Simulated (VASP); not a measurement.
OSZICAR of a VASP run on Mg2Si (antifluorite):

### OSZICAR
```
       N       E                     dE             d eps       ncg     rms          rms(c)
DAV:   1     0.366709162881E+01    0.36671E+01   -0.24522E+03   320   0.583E+02
DAV:   2    -0.922845327475E+01   -0.12896E+02   -0.11959E+02   488   0.598E+01
DAV:   3    -0.946524901117E+01   -0.23680E+00   -0.23678E+00   416   0.956E+00
DAV:   4    -0.946606368459E+01   -0.81467E-03   -0.81467E-03   512   0.677E-01
DAV:   5    -0.946606513182E+01   -0.14472E-05   -0.14473E-05   400   0.222E-02    0.350E+00
DAV:   6    -0.897795652538E+01    0.48811E+00   -0.12294E+00   336   0.461E+00    0.196E+00
DAV:   7    -0.891192723681E+01    0.66029E-01   -0.38459E-01   400   0.278E+00    0.915E-01
DAV:   8    -0.891157330507E+01    0.35393E-03   -0.12606E-02   360   0.770E-01    0.222E-01
DAV:   9    -0.891148590298E+01    0.87402E-04   -0.35945E-04   488   0.115E-01    0.159E-01
DAV:  10    -0.891155367873E+01   -0.67776E-04   -0.30822E-04   376   0.933E-02    0.756E-02
DAV:  11    -0.891154669613E+01    0.69826E-05   -0.12852E-05   352   0.203E-02    0.398E-02
DAV:  12    -0.891154457435E+01    0.21218E-05   -0.10355E-05   336   0.159E-02    0.371E-03
DAV:  13    -0.891154452217E+01    0.52186E-07   -0.31196E-07   264   0.396E-03
   1 F= -.89115445E+01 E0= -.89061952E+01  d E =-.106987E-01
```

Which electronic solver shows in the log?

It is blocked Davidson (ALGO = Normal, or the opening steps of other solvers). The INCAR had ALGO = Normal.

Can the final energy be trusted as converged?

Self-consistency was reached. It stopped with EDIFF = 1E-6, NELM = 100 (PBE GGA, plane waves, VASP's PBE PAW potentials (set 64)).

The compound is Mg2Si in the antifluorite structure. The cell was not relaxed at this level. The run is one of a series of settings (SIGMA = 0.3 against the base run), some of them coarse on purpose.
